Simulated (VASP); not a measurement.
These are revTPSS meta-GGA, VASP's PBE PAW potentials (set 64) (plane waves; VASP) values and carry that method's errors.

Input for VASP

**POSCAR**
```
Li2Se
1
    0.0000000000     2.9505596124     2.9505596124
    2.9505596124     0.0000000000     2.9505596124
    2.9505596124     2.9505596124     0.0000000000
Li Se
2 1
Direct
  0.2500000000   0.2500000000   0.2500000000
  0.7500000000   0.7500000000   0.7500000000
  0.0000000000   1.0000000000   1.0000000000
```

**KPOINTS**
```
Automatic mesh
0
Gamma
7 7 7
0 0 0
```

**INCAR**
```
# general
SYSTEM  = Li2Se
PREC    = Accurate
ENCUT   = 520   # plane-wave cut-off (eV)
LREAL   = .False.
LASPH   = .True.

# electronic loop
EDIFF   = 1E-7   # SCF stop (eV)
NELM    = 100
ALGO    = Normal
LMAXMIX = 4   # l cut-off of mixed one-centre charges
LMIXTAU = .True.

# smearing
ISMEAR  = 0
SIGMA   = 0.05   # width (eV)

# functional
METAGGA = RTPSS

# ions
ISIF    = 2   # forces and stress, cell fixed

# output
LWAVE   = .False.
LCHARG  = .False.
```

POTCAR, in this order: Li_sv Se (PBE.64 set). Program: vasp_std.

Output

OSZICAR:
```
       N       E                     dE             d eps       ncg     rms          rms(c)
DAV:   1     0.560409326078E+02    0.56041E+02   -0.57284E+03   400   0.124E+03
DAV:   2     0.966894504727E+00   -0.55074E+02   -0.52440E+02   612   0.292E+02
DAV:   3    -0.683805292495E+01   -0.78049E+01   -0.77591E+01   784   0.105E+02
DAV:   4    -0.808771588892E+01   -0.12497E+01   -0.12423E+01   704   0.432E+01
DAV:   5    -0.825073167907E+01   -0.16302E+00   -0.16275E+00   758   0.136E+01    0.405E+00
DAV:   6    -0.413053686812E+01    0.41202E+01   -0.12711E+01   400   0.501E+01    0.186E+00
DAV:   7    -0.522654454615E+01   -0.10960E+01   -0.55837E+00   606   0.262E+01    0.237E+00
DAV:   8    -0.549685424221E+01   -0.27031E+00   -0.82798E-01   426   0.116E+01    0.134E+00
DAV:   9    -0.641002917621E+01   -0.91317E+00   -0.31836E+00   628   0.122E+01    0.203E+00
DAV:  10    -0.638633646380E+01    0.23693E-01   -0.10992E+01   418   0.268E+01    0.113E+00
DAV:  11    -0.602319882304E+01    0.36314E+00   -0.61217E-01   480   0.961E+00    0.990E-01
DAV:  12    -0.594638473285E+01    0.76814E-01   -0.28970E-02   512   0.198E+00    0.906E-01
DAV:  13    -0.526013956043E+01    0.68625E+00   -0.10261E+00   728   0.849E+00    0.366E-01
DAV:  14    -0.524472131659E+01    0.15418E-01   -0.57620E-02   512   0.298E+00    0.423E-01
DAV:  15    -0.529488651165E+01   -0.50165E-01   -0.13749E-02   426   0.150E+00    0.446E-01
DAV:  16    -0.527000426799E+01    0.24882E-01   -0.29213E-02   424   0.303E+00    0.534E-01
DAV:  17    -0.531876902865E+01   -0.48765E-01   -0.21543E-02   400   0.277E+00    0.420E-01
DAV:  18    -0.532377046715E+01   -0.50014E-02   -0.65378E-03   536   0.101E+00    0.278E-01
DAV:  19    -0.532897757915E+01   -0.52071E-02   -0.83043E-04   500   0.385E-01    0.259E-01
DAV:  20    -0.532533296104E+01    0.36446E-02   -0.31630E-04   544   0.271E-01    0.272E-01
DAV:  21    -0.533523161317E+01   -0.98987E-02   -0.33808E-03   578   0.788E-01    0.253E-01
DAV:  22    -0.533749100882E+01   -0.22594E-02   -0.41894E-04   586   0.269E-01    0.255E-01
DAV:  23    -0.534449414189E+01   -0.70031E-02   -0.20816E-03   586   0.754E-01    0.212E-01
DAV:  24    -0.534931996117E+01   -0.48258E-02   -0.26713E-03   598   0.730E-01    0.173E-01
DAV:  25    -0.535102553822E+01   -0.17056E-02   -0.81789E-04   544   0.474E-01    0.133E-01
DAV:  26    -0.535150343735E+01   -0.47790E-03   -0.11135E-04   606   0.160E-01    0.120E-01
DAV:  27    -0.535382984881E+01   -0.23264E-02   -0.21744E-03   532   0.810E-01    0.891E-02
DAV:  28    -0.535421358351E+01   -0.38373E-03   -0.56586E-04   542   0.427E-01    0.764E-02
DAV:  29    -0.535410983148E+01    0.10375E-03   -0.83315E-05   404   0.149E-01    0.748E-02
DAV:  30    -0.535396123534E+01    0.14860E-03   -0.44242E-04   458   0.377E-01    0.746E-02
DAV:  31    -0.535366996675E+01    0.29127E-03   -0.98482E-05   498   0.185E-01    0.755E-02
DAV:  32    -0.535363586844E+01    0.34098E-04   -0.13532E-05   468   0.471E-02    0.715E-02
DAV:  33    -0.535396598125E+01   -0.33011E-03   -0.14539E-04   432   0.196E-01    0.563E-02
DAV:  34    -0.535410696448E+01   -0.14098E-03   -0.43862E-05   494   0.113E-01    0.424E-02
DAV:  35    -0.535422803879E+01   -0.12107E-03   -0.15143E-04   440   0.231E-01    0.260E-02
DAV:  36    -0.535423063201E+01   -0.25932E-05   -0.24648E-05   602   0.717E-02    0.179E-02
DAV:  37    -0.535422861159E+01    0.20204E-05   -0.91524E-06   554   0.408E-02    0.104E-02
DAV:  38    -0.535423188216E+01   -0.32706E-05   -0.19223E-06   426   0.183E-02    0.634E-03
DAV:  39    -0.535423740014E+01   -0.55180E-05   -0.67476E-06   448   0.458E-02    0.327E-03
DAV:  40    -0.535423649786E+01    0.90228E-06   -0.72678E-07   416   0.147E-02    0.596E-04
DAV:  41    -0.535423650457E+01   -0.67117E-08   -0.10161E-07   404   0.452E-03
   1 F= -.53542365E+01 E0= -.53542365E+01  d E =-.135337E-28
```

### OUTCAR
```
------------------------ aborting loop because EDIFF is reached ----------------------------------------
  FORCE on cell =-STRESS in cart. coord.  units (eV):
  Direction    XX          YY          ZZ          XY          YZ          ZX
  --------------------------------------------------------------------------------------
  Total        0.3334653      0.3334653      0.3334653      0.0000000     -0.0000000      0.0000000
  in kB       10.3996328     10.3996328     10.3996328      0.0000000     -0.0000000      0.0000000
  external PRESSURE =      10.3996328 kB  Pullay stress =       0.0000000 kB
  volume of cell :       51.37
      direct lattice vectors                 reciprocal lattice vectors
     0.000000000  2.950559612  2.950559612    -0.169459379  0.169459379  0.169459379
     2.950559612  0.000000000  2.950559612     0.169459379 -0.169459379  0.169459379
     2.950559612  2.950559612  0.000000000     0.169459379  0.169459379 -0.169459379
 POSITION                                       TOTAL-FORCE (eV/Angst)
 -----------------------------------------------------------------------------------
      1.47528      1.47528      1.47528        -0.000000     -0.000000      0.000000
      4.42584      4.42584      4.42584         0.000000      0.000000     -0.000000
      0.00000      0.00000      0.00000         0.000000     -0.000000      0.000000
 -----------------------------------------------------------------------------------
    total drift:                               -0.000000     -0.000000      0.000000
  FREE ENERGIE OF THE ION-ELECTRON SYSTEM (eV)
  ---------------------------------------------------
  free  energy   TOTEN  =        -5.3542365046 eV

  energy  without entropy=       -5.3542365046  energy(sigma->0) =       -5.35423650
```
(Selected blocks of OUTCAR.)

The compound is Li2Se in the antifluorite structure. This cell is one point of a volume scan, at 0.97 of the reference volume.
